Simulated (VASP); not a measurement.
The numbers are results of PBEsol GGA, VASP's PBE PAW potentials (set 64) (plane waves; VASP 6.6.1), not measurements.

Gaps are without spin-orbit coupling.

Q: Order these relaxed crystals by band gap, smallest first: BN, F-43m (216); BeTe, F-43m (216); HgF, I4/mmm (139); Cd4TeSe3, Pmm2 (25).

A: Cd4TeSe3, Pmm2 (25) (0.33 eV), HgF, I4/mmm (139) (1.44 eV), BeTe, F-43m (216) (1.83 eV), BN, F-43m (216) (4.28 eV)
